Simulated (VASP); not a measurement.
# HgPS (P1) in VASP: single point with PBE

Aim: the single point of HgPS with PBE.

Everything below comes from runs of VASP 6.6.1. Logs are shortened: lines on timing, memory, paths and dates and some standing lists are left out, and cuts for length are marked.

### 1 The crystal as given

The typed cell holds 6 atoms: a = 5.069 Å, b = 3.780 Å, c = 6.963 Å, α = 75.43°, β = 110.86°, γ = 89.45°.

The cell was built by a generator and needn't be a form met in nature.

### 2 Single point, PBE

File INCAR:

```
  ALGO = Fast
  EDIFF = 1E-6
  ENCUT = 520
  GGA = PE
  ISIF = 2
  ISMEAR = 1
  LASPH = T
  LCHARG = T
  LELF = T
  LREAL = F
  LVHAR = T
  LWAVE = F
  NBANDS = 32
  NELM = 100
  PREC = Accurate
  SIGMA = 0.1534
```

File KPOINTS:

```
Automatic mesh
0
Gamma
  4 5 3
  0 0.5 0
```

File POSCAR:

```
HgPS
1.0
    0.0247786200      0.0149759400      5.0689552000
    3.7801706800     -0.0338512000      0.0180293300
    1.8192092100      6.2357821600     -2.5066360100
Hg P S
2 2 2
Direct
    0.6064520000      0.9216540000      0.2407170000
    0.3400280000      0.0359630000      0.7210310000
    0.3521550000      0.3834350000      0.9857780000
    0.7660610000      0.4375400000      0.0247840000
    0.2279900000      0.7654480000      0.4542490000
    0.7558130000      0.2157960000      0.5831050000
```

Potentials or basis: VASP PAW PBE potentials, release 64 (Hg, P, S).

Launch:

```bash
$ cat potpaw_PBE.64/Hg/POTCAR potpaw_PBE.64/P/POTCAR potpaw_PBE.64/S/POTCAR > POTCAR
$ mpirun -np 1 vasp_std > vasp.out
```

OUTCAR:

```text
EDIFF = 1E-6
   ENCUT = 520
   GGA = PE
   ISIF = 2
   ISMEAR = 1
   LASPH = T
   LREAL = F
   NELM = 100
   PREC = Accurate

 ion  position               nearest neighbor table
   1  0.606  0.922  0.241-   3 2.15   4 2.48   6 2.75   5 2.80   4 2.91   5 2.94   6 2.98   3 3.03
                             2 3.29
   2  0.340  0.036  0.721-   5 2.24   3 2.50   6 2.64   3 2.67   6 2.79   5 2.83   4 2.92   4 3.14
                             1 3.29
   3  0.352  0.383  0.986-   4 2.04   1 2.15   2 2.50   2 2.67   1 3.03
   4  0.766  0.438  0.025-   3 2.04   1 2.48   1 2.91   2 2.92   2 3.14
   5  0.228  0.765  0.454-   2 2.24   1 2.80   2 2.83   1 2.94
   6  0.756  0.216  0.583-   2 2.64   1 2.75   2 2.79   1 2.98

  LATTYP: Found a triclinic cell.
 ALAT       =     3.7803652377
 B/A-ratio  =     2.3971483485
 C/A-ratio  =     1.8523860251
 COS(alpha) =     0.0076079912
 COS(beta)  =     0.2570639846
 COS(gamma) =     0.8289376010

  Lattice vectors:

 A1 = (   3.7801706800,  -0.0338512000,   0.0180293300)
 A2 = (   7.5355627400,  -0.0826783400,  -5.0328965400)
 A3 = (   1.8439878300,   6.2507581000,   2.5623191900)

Analysis of symmetry for initial positions (statically):
=====================================================================
 Subroutine PRICEL returns:
 Original cell was already a primitive cell.

 Routine SETGRP: Setting up the symmetry group for a
 triclinic supercell.

 Subroutine GETGRP returns: Found  1 space group operations
 (whereof  1 operations were pure point group operations)
 out of a pool of  2 trial point group operations.

The static configuration has the point symmetry C_1 .

Analysis of symmetry for dynamics (positions and initial velocities):
=====================================================================
 Subroutine PRICEL returns:
 Original cell was already a primitive cell.

 Routine SETGRP: Setting up the symmetry group for a
 triclinic supercell.

 Subroutine GETGRP returns: Found  1 space group operations
 (whereof  1 operations were pure point group operations)
 out of a pool of  2 trial point group operations.

The dynamic configuration has the point symmetry C_1 .

 Subroutine INISYM returns: Found  1 space group operations
 (whereof  1 operations are pure point group operations),
[... 98 lines left out ...]
   ISPIN  =      1    spin polarized calculation?
   LNONCOLLINEAR =      F non collinear calculations
   LSORBIT =      F    spin-orbit coupling
   LASPH  =      T    aspherical Exc in radial PAW
   ENCUT  =  520.0 eV  38.22 Ry    6.18 a.u.   9.43  7.03 12.95*2*pi/ulx,y,z
   NELM   =    100;   NELMIN=  2; NELMDL= -5     # of ELM steps
   EDIFF  = 0.1E-05   stopping-criterion for ELM
   LREAL  =      F    real-space projection
   EDIFFG = 0.1E-04   stopping-criterion for IOM
   NSW    =      0    number of steps for IOM
   IBRION =     -1    ionic relax: 0-MD 1-quasi-New 2-CG
   NFREE  =      0    steps in history (QN), initial steepest desc. (CG)
   ISIF   =      2    stress and relaxation
   ISYM   =      2    0-nonsym 1-usesym 2-fastsym
   POTIM  = 0.5000    time-step for ionic-motion
   TEBEG  =    0.0;   TEEND  =   0.0 temperature during run
   PSTRESS=    0.0 pullay stress
   NELECT =      46.0000    total number of electrons
   NUPDOWN=      -1.0000    fix difference up-down
   EMIN   =  10.00;   EMAX   =-10.00  energy-range for DOS
   EFERMI =   0.00;   METHOD = LEGACY
   ISMEAR =     1;   SIGMA  =   0.15  broadening in eV -4-tet -1-fermi 0-gaus
   EFERMI_NEDOS =   21; number of points for ismear=-14 and -15
   IALGO  =     68    algorithm
   IMIX   =      4    mixing-type and parameters
     AMIX     =   0.40;   BMIX     =  1.00
     AMIX_MAG =   1.60;   BMIX_MAG =  1.00
  volume/ion in A,a.u.               =      19.99       134.90
  Fermi-wavevector in a.u.,A,eV,Ry     =   1.189428  2.247694 19.248707  1.414740
  Thomas-Fermi vector in A             =   2.325536
   LORBIT       =      0    0 simple, 1 ext, 2 COOP (PROOUT), +10 PAW based schemes
   GGA     = PE    functional components
   LHFCALC =     F    Hartree Fock is set to
   AEXX    =    0.0000 exact exchange contribution
   IVDW    =     0    specifies the selected vdW correction
   LEPSILON=     F    determine dielectric tensor
   LRPA    =     F    only Hartree local field effects (RPA)
 non-spin polarized calculation
 RMM-DIIS sequential band-by-band and
 Methfessel and Paxton  Order N= 1 SIGMA  =   0.15
  energy-cutoff  :      520.00
  volume of cell :      119.94
 maximum number of plane-waves:      3250
 NGX is ok and might be reduce to    40
   NGX = 19   NGY = 15   NGZ = 25

 number of electron      46.0000000 magnetization

 Free energy of the ion-electron system (eV)
  ---------------------------------------------------
  ext. energy  EPLUGINS =         0.00000000
  ---------------------------------------------------
  free energy    TOTEN  =       -13.81346095 eV

  energy without entropy =      -13.81426329  energy(sigma->0) =      -13.81372839

 E-fermi :   4.7519     XC(G=0): -10.3251

 val. band max:        4.7350064382   @ k =  -0.2500   0.1000   0.0000
 cond. band min:       4.7594695022   @ k =   0.5000  -0.3000   0.3333
 fundamental gap:      0.0244630640
 Fermi energy:         4.7519251025

 k-point     1 :      -0.0000    0.1000   -0.0000
  band No.  band energies     occupation
      1     -10.0513      2.00000
      2      -8.5770      2.00000
      3      -7.2605      2.00000
      4      -5.0876      2.00000
      5      -4.1146      2.00000
      6      -3.8187      2.00000
[... 829 lines left out ...]
     31      11.6671      0.00000
     32      12.1989      0.00000

 [... further k-points ...]
[... 5 lines left out ...]
  --------------------------------------------------------------------------------------
  -------------------------------------------------------------------------------------
  Total       14.1419650     16.9142263      7.6881399     -2.4449696      3.0512268      0.1636732
  in kB      188.9091539    225.9411746    102.6985997    -32.6600398     40.7584566      2.1863558
  external PRESSURE =     172.5163094 kB  Pullay stress =       0.0000000 kB

 VOLUME and BASIS-vectors are now :
 -----------------------------------------------------------------------------
  energy-cutoff  :      520.00
  volume of cell :      119.94
      direct lattice vectors                 reciprocal lattice vectors
     0.024778620  0.014975940  5.068955200    -0.000229899  0.079274962  0.197046224
     3.780170680 -0.033851200  0.018029330     0.263850255 -0.077401455 -0.001061103
     1.819209210  6.235782160 -2.506636010     0.001432874  0.159754242 -0.000478989

 POSITION                                       TOTAL-FORCE (eV/Angst)
 -----------------------------------------------------------------------------------
      3.93695      1.47894      2.48730        -3.850239      6.029169      0.904199
      1.45608      4.50007     -0.08313         1.980878      0.375524     -0.827477
      3.25151      6.13939     -0.67902         2.473640     -3.784360     -2.582810
      1.71805      0.15121      3.82889         0.879168     -0.052415      2.007296
      3.72555      2.81010      0.03083        -2.101651     -3.113248     -0.003634
      1.89526      3.64013      2.37344         0.618205      0.545330      0.502426
 -----------------------------------------------------------------------------------
    total drift:                                0.000003     -0.000508      0.000091

  FREE ENERGIE OF THE ION-ELECTRON SYSTEM (eV)
  ---------------------------------------------------
  free  energy   TOTEN  =       -13.8134609484 eV

  energy  without entropy=      -13.8142632873  energy(sigma->0) =      -13.81372839
```

Wall time 1.7 min (1 thread of Intel Xeon Platinum 8259CL at 2.50GHz (Skylake/Cascade Lake), shared host); peak memory 0.3 GiB.

Results:

```
Free energy            : -13.8135 eV
Pressure               : 17.3 GPa
Largest force          : 7.211 eV/Å
Band gap on the k mesh : none (metal or under the smearing width)
```

Forces on the atoms (eV/Å):
```
Hg  -3.850  6.029  0.904
Hg   1.981  0.376 -0.827
P    2.474 -3.784 -2.583
P    0.879 -0.052  2.007
S   -2.102 -3.113 -0.004
S    0.618  0.545  0.502
```

Stress tensor (GPa, compression positive):
```
18.89 -3.27  0.22
-3.27 22.59  4.08
 0.22  4.08 10.27
```

Caveat: so large a pressure means that the cell lies far from this level's equilibrium, or that cutoff or potentials fall short; forces of over 1 eV/Å show positions far from the minimum, so gaps and moduli don't describe the material at rest. The run has no spin-orbit coupling, so splittings on Hg are missing.
